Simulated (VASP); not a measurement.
A VASP 6.6.1 single-point calculation on ScBi

INCAR

```
LCHARG = .FALSE.
GGA = CA
LWAVE = .FALSE.
PREC = Accurate
SIGMA = 0.02
LREAL = .FALSE.
NSW = 0
EDIFF = 1E-7
IBRION = -1
LASPH = .TRUE.
ISMEAR = -1
ISIF = 2
NBANDS = 20
NELM = 63
ENCUT = 100
```

KPOINTS

```
KPOINTS created by Atomic Simulation Environment
0
Gamma
8 8 8
0 0 0
```

POSCAR

```
Sc Bi
 1.0000000000000000
    -0.0000000000000000    3.0069059378768852    3.0069059378768852
     3.0069059378768852   -0.0000000000000000    3.0069059378768852
     3.0069059378768852    3.0069059378768852   -0.0000000000000000
 Sc  Bi
   1   1
Cartesian
 -0.0000000000000000 -0.0000000000000000 -0.0000000000000000
  3.0069059378768848  3.0069059378768848  3.0069059378768848
```

The recommended LDA PAW datasets give the neutral cell 26 valence electrons.

Command

```
mpirun -np 1 vasp_std
```

OSZICAR

```
N       E                     dE             d eps       ncg     rms          rms(c)
DAV:   1     0.158590885690E+03    0.15859E+03   -0.56059E+03  1556   0.351E+02
DAV:   2     0.101054429238E+03   -0.57536E+02   -0.56266E+02  1320   0.130E+02
DAV:   3     0.100335677365E+03   -0.71875E+00   -0.71779E+00  1368   0.131E+01
DAV:   4     0.100334084376E+03   -0.15930E-02   -0.15929E-02  1248   0.578E-01
DAV:   5     0.100334077578E+03   -0.67974E-05   -0.67976E-05  1412   0.301E-02    0.404E+01
DAV:   6     0.133063089148E+03    0.32729E+02   -0.34573E+01  1204   0.381E+01    0.206E+01
DAV:   7     0.141973129439E+03    0.89100E+01   -0.21099E+01  1292   0.293E+01    0.501E+00
DAV:   8     0.142048446031E+03    0.75317E-01   -0.69634E-01  1404   0.422E+00    0.342E+00
DAV:   9     0.142030187750E+03   -0.18258E-01   -0.20381E-01  1212   0.275E+00    0.131E+00
DAV:  10     0.142055631149E+03    0.25443E-01   -0.54434E-02  1220   0.145E+00    0.905E-02
DAV:  11     0.142055906346E+03    0.27520E-03   -0.12824E-03  1416   0.212E-01    0.197E-02
DAV:  12     0.142055911436E+03    0.50892E-05   -0.18517E-05  1280   0.230E-02    0.750E-03
DAV:  13     0.142055914958E+03    0.35221E-05   -0.46813E-07  1304   0.424E-03    0.102E-03
DAV:  14     0.142055915711E+03    0.75300E-06   -0.87761E-08   832   0.140E-03    0.118E-04
DAV:  15     0.142055915690E+03   -0.20492E-07   -0.55683E-09   684   0.349E-04
   1 F= 0.14205592E+03 E0= 0.14205592E+03  d E =-.447227E-08
```

It converged. Results: gap between bands v and c on the k mesh 0.57 eV; least direct gap on the k mesh 1.27 eV; pressure -1967.6 GPa. Band v is the last that the valence electrons fill when counted band by band, and c is the next.

Why shouldn't this run be trusted?

Cutoff far too low. On sound settings LDA gives a gap of -1.07 eV on its mesh and a pressure of -4.1 GPa for the intended cell. This run's energy (σ→0) differs from it by 77423 meV an atom.

Time and hardware: the VASP run behind this (2 atoms in its input) took 4.4 s on one MPI rank of Intel Xeon Platinum 8488C. The host was shared with other jobs.
